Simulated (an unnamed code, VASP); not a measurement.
# Si27HC26 (H_C): VASP beside the unnamed code, part 2 of 2

Wanted: the spread between two codes on one cell, functional and k mesh. Of the first pair: The structure shown is the start of the unnamed-code relaxation below; VASP solves that cell, so the two are compared at the walk's first step.

VASP 6.6.1 and the unnamed code.

So far. Step 3 (VASP: single point, r2SCAN, start cell, pair 1): The run ends at a pressure of -13.01 GPa, with forces up to 4.6 eV/Å.

## 4. Comparison

Known differences besides the potentials themselves: VASP starts from the moments at which the unnamed code ended; VASP keeps PBE cores, the unnamed code makes them for the functional; fixed occupations in the unnamed code, narrow Gaussian smearing in VASP; the cutoff is 500 eV in the unnamed code and 580 eV in VASP (PREC = Accurate, projectors in real space). Total energies have different zeros and are not compared.

Forces on 10 of the 54 atoms, those with the largest forces and the largest differences (eV/Å; atoms numbered as in POSCAR):

```tsv
atom	unnamed code x, y, z	VASP x, y, z
Si5	-2.695, -0.367, 0.396	-2.674, -0.371, 0.385
Si8	1.207, -0.199, -0.373	1.198, -0.118, -0.375
Si14	-2.167, -3.261, -2.414	-2.130, -3.259, -2.407
Si15	2.274, 3.160, -1.824	2.267, 3.138, -1.834
Si16	-0.544, -1.423, -1.548	-0.517, -1.356, -1.563
Si17	2.817, -2.897, 1.196	2.796, -2.901, 1.175
Si23	-3.278, 1.565, 2.515	-3.313, 1.555, 2.518
Si27	1.159, -1.073, 0.356	1.142, -0.984, 0.346
C32	1.619, 1.834, 0.879	1.623, 1.803, 0.892
C38	2.193, 1.381, 0.803	2.158, 1.374, 0.796
```

The forces differ by 26 meV/Å r.m.s., which is 2.2 % of the r.m.s. force of 1.174 eV/Å (both taken over all components). Moments aren't recorded for both runs of this pair, so they may hold unlike magnetic states. The cell carries a charge of +4 e against a uniform background, so its pressure also hangs on how the neutralising background is counted, and in a defect's cell a gap may be the spacing between its levels.

## 5. The unnamed code: relaxation, r2SCAN

This run makes the geometry at which the two programs are then compared.

The structure compared here is the end of the unnamed-code relaxation.

This is the run of step 2 again, met here at its other cell.

## 6. VASP: single point, r2SCAN, relaxed atoms in a fixed cell, pair 2

The same cell, functional and mesh now go to VASP, with its own data sets.

The input, INCAR:

```
SYSTEM = Si27HC26
PREC = Accurate
ENCUT = 580
EDIFF = 1E-06
NELM = 200
ISMEAR = 0
SIGMA = 0.01
LREAL = Auto
ALGO = Normal
METAGGA = R2SCAN
LASPH = .TRUE.
NELECT = 209
NBANDS = 142
ISPIN = 2
MAGMOM = 0 0 0 0 0 0 0 0 0 0 0 0 0 0 0 0 0 0 0 0 0 0 0 0 0 0 0 0.02 0.02 0.04 0.03 0.02 0.01 0.04 0.01 0.04 0.03 0.02 0.01 0.02 0.02 0.01 0.02 0.03 0.04 0.01 0.04 0.01 0.02 0.03 0.04 0.03 0.02 -0
LORBIT = 11
LWAVE = .FALSE.
LCHARG = .FALSE.
ISIF = 2
ISYM = 0
NUPDOWN = 1
GGA_COMPAT = .FALSE.
LMIXTAU = .TRUE.
```

The input, POSCAR:

```
Si27HC26
1.0
    0.0000000000      6.5348422400      6.5348422400
    6.5348422400      0.0000000000      6.5348422400
    6.5348422400      6.5348422400      0.0000000000
Si C H
27 26 1
Direct
    0.9997285829      0.9999135398      0.0001690782
    0.0010825159      0.0011568267      0.3328544639
    0.9997118038      0.9998737075      0.6680403293
    0.0011382096      0.3321933399      0.0017534076
    0.0021692387      0.3323623428      0.3328444366
    0.9984564094      0.3315670763      0.6683330390
    0.9995917474      0.6679717822      0.0001024023
    0.9982090303      0.6679982565      0.3320260817
    0.9982912672      0.6683943807      0.6690279853
    0.3321291440      0.0011748029      0.0017769503
    0.3322080837      0.0023075833      0.3328224853
    0.3315126886      0.9984764548      0.6683253783
    0.3323172994      0.3323962350      0.0026658954
    0.3262494937      0.3262363398      0.3271189522
    0.3204974632      0.3204370024      0.7037548090
    0.3313099759      0.6679888553      0.9990388891
    0.3201086097      0.7037059825      0.3211633549
    0.3308796425      0.6682392887      0.6685786354
    0.6677024500      0.9997779249      0.0001580534
    0.6678130033      0.9983445088      0.3320615988
    0.6683297148      0.9983183564      0.6690510643
    0.6678265198      0.3314250932      0.9990998159
    0.7036920196      0.3201506434      0.3211410720
    0.6681382249      0.3309279514      0.6686208390
    0.6681858160      0.6683139416      0.9992255596
    0.6679713529      0.6681746009      0.3315766712
    0.6664455478      0.6666276133      0.6669828208
    0.0829783120      0.0830084392      0.0837861386
    0.0830826120      0.0830999908      0.4173793284
    0.0826638375      0.0824929748      0.7509144900
    0.0830825322      0.4166294270      0.0838255337
    0.0827168935      0.4175492466      0.4184784569
    0.0819359803      0.4175299670      0.7487917983
    0.0825266230      0.7497703479      0.0837960697
    0.0817611627      0.7481107228      0.4183912074
    0.0823552065      0.7497487347      0.7506564358
    0.4166198495      0.0830912166      0.0838436877
    0.4175886687      0.0826673301      0.4185138327
    0.4175528321      0.0818778603      0.7488203629
    0.4175405292      0.4174887823      0.0837665907
    0.4175133466      0.4174873461      0.7482533580
    0.4174607645      0.7480805510      0.0827602892
    0.4174710602      0.7475971601      0.4183019679
    0.4158845115      0.7492654121      0.7505592857
    0.7498428242      0.0823955418      0.0838282073
    0.7480245931      0.0818180000      0.4184216682
    0.7497989269      0.0822252762      0.7507161222
    0.7480444186      0.4174715930      0.0827490331
    0.7475685726      0.4174613382      0.4183170140
    0.7494155206      0.4156760170      0.7505704273
    0.7496959741      0.7496558347      0.0834209187
    0.7493096929      0.7492336207      0.4172372631
    0.7492656014      0.7492007693      0.7503470069
    0.4055033255      0.4052765327      0.4061664931
```

The input, KPOINTS:

```
Points of the shifted mesh
8
Reciprocal
 0.2500000000  0.2500000000  0.2500000000 1
 0.2500000000  0.2500000000  0.7500000000 1
 0.2500000000  0.7500000000  0.2500000000 1
 0.2500000000  0.7500000000  0.7500000000 1
 0.7500000000  0.2500000000  0.2500000000 1
 0.7500000000  0.2500000000  0.7500000000 1
 0.7500000000  0.7500000000  0.2500000000 1
 0.7500000000  0.7500000000  0.7500000000 1
```

Potentials, in the order of the species: Si, C and H (PBE family, release 64).

Launch:

```console
> export OMP_NUM_THREADS=3
> mpirun -np 1 vasp_std
```

Numbers of over 12 decimals in the logs are rounded to 6 here.

Log:

```text
[banner, memory and clock lines left out]
running    1 mpi-ranks, on    1 nodes
[...]
Offloading initialized ...    1 GPUs detected
[...]
[... a notice as in an earlier step ...]

 LDA part: xc-table for (None), standard interpolation
 POSCAR, INCAR and KPOINTS ok, starting setup
[...]
entering main loop
       N       E                     dE             d eps       ncg     rms          rms(c)
DAV:   1     0.534943857046E+03    0.53494E+03   -0.10444E+05  4544   0.149E+03
DAV:   2    -0.544413556733E+03   -0.10794E+04   -0.10165E+04  5560   0.250E+02
DAV:   3    -0.620625506928E+03   -0.76212E+02   -0.75162E+02  5424   0.621E+01
DAV:   4    -0.622360262276E+03   -0.17348E+01   -0.17260E+01  5512   0.103E+01
DAV:   5    -0.622406837073E+03   -0.46575E-01   -0.46502E-01  5440   0.162E+00BRMIX: very serious problems
 the old and the new charge density differ
 old charge density:   213.00000 new  209.00000
    0.469E+01
DAV:   6    -0.545074426681E+03    0.77332E+02   -0.11395E+02  5152   0.213E+01    0.262E+01
DAV:   7    -0.545621318378E+03   -0.54689E+00   -0.17336E+01  5696   0.867E+00    0.117E+01
DAV:   8    -0.545903294714E+03   -0.28198E+00   -0.87788E-01  5296   0.247E+00    0.243E+00
DAV:   9    -0.545914568753E+03   -0.11274E-01   -0.12537E-01  5320   0.945E-01    0.729E-01
[...]
DAV:  15    -0.545917924391E+03    0.38142E-05   -0.51134E-06  5096   0.624E-03    0.867E-03
DAV:  16    -0.545917922977E+03    0.14148E-05   -0.15190E-06  3048   0.363E-03    0.215E-03
DAV:  17    -0.545917922700E+03    0.27695E-06   -0.29522E-07  2816   0.167E-03
   1 F= -.54591792E+03 E0= -.54591740E+03  d E =-.105496E-02  mag=     1.0000
```

From OUTCAR (step 6):

```text
  FREE ENERGIE OF THE ION-ELECTRON SYSTEM (eV)
  ---------------------------------------------------
  free  energy   TOTEN  =      -545.9179226997 eV

  energy  without entropy=     -545.9168677391  energy(sigma->0) =     -545.91739522

 magnetization (x)
# of ion       s       p       d       tot
------------------------------------------
    1       -0.002   0.002   0.000   0.000
    2       -0.001  -0.001   0.000  -0.001
    3       -0.002   0.001   0.000  -0.001
    4       -0.001  -0.000   0.000  -0.001
    5       -0.001  -0.001   0.000  -0.002
    6       -0.001   0.003   0.000   0.002
    7       -0.002   0.000   0.000  -0.002
    8       -0.001   0.002   0.000   0.001
    9       -0.001   0.001   0.000  -0.000
   10       -0.001  -0.001   0.000  -0.001
   11       -0.001  -0.000   0.000  -0.001
   12       -0.001   0.003   0.000   0.002
   13       -0.001  -0.001   0.000  -0.002
[...]
--------------------------------------------------
tot          0.006   0.601   0.000   0.607
```

The run ends at a pressure of -12.27 GPa, with forces up to 0.067 eV/Å.

## 7. Comparison

The two programs side by side:

```tsv
quantity	unnamed code	VASP	difference
total moment, fixed by the input (μB)	1.00	1.00	0.00
```

Forces on 7 of the 54 atoms, those with the largest forces and the largest differences (eV/Å; atoms numbered as in POSCAR):

```tsv
atom	unnamed code x, y, z	VASP x, y, z
Si1	0.001, 0.000, -0.008	0.039, 0.028, -0.023
Si8	0.000, 0.003, -0.009	0.038, 0.038, -0.012
Si20	0.006, 0.003, -0.007	0.055, 0.025, -0.015
Si27	-0.002, 0.001, -0.011	0.050, 0.035, -0.026
C34	-0.006, -0.003, 0.004	-0.038, -0.025, 0.030
C45	-0.004, -0.004, 0.006	-0.036, -0.032, 0.037
C52	-0.003, -0.002, 0.008	-0.044, -0.028, 0.039
```

The forces differ by 20 meV/Å r.m.s., where the r.m.s. force is 0.004 eV/Å in the unnamed code and 0.022 eV/Å in VASP: the atoms lie near their places of rest in the unnamed code, so a percentage would say little (all taken over all components). The cell carries a charge of +4 e against a uniform background, so its pressure also hangs on how the neutralising background is counted, and in a defect's cell a gap may be the spacing between its levels.

## 8. Outcome

| Property | Result |
| --- | --- |
| r.m.s. force difference (single point, r2SCAN, start cell, pair 1) | 2.2 % of the r.m.s. force |
| r.m.s. force difference (single point, r2SCAN, relaxed atoms in a fixed cell, pair 2) | 20 meV/Å |

What this shows: The r.m.s. force difference is 20 meV/Å (single point, r2SCAN, relaxed atoms in a fixed cell, pair 2), beyond the 12 meV/Å picked in this series as the mark of a large difference. What causes the difference of the single point, r2SCAN, relaxed atoms in a fixed cell, pair 2 pair stays open here. How closely two codes agree says nothing of how well the functional describes the real material.

[Lines on the potential files, build, host, timing and source positions are cut from VASP's logs without a mark.]

[Logs are printed without paths, hosts, clocks, repeated set-up lines and the standing remarks that a program may print on its own settings, such as how far it seeks lower states.]

[Hosts, paths, dates, database ids (printed as entryN), source tags and the programs' standing remarks are cut or masked in the printed files.]

[VASP runs that did not converge can be left out without a line of their own.]
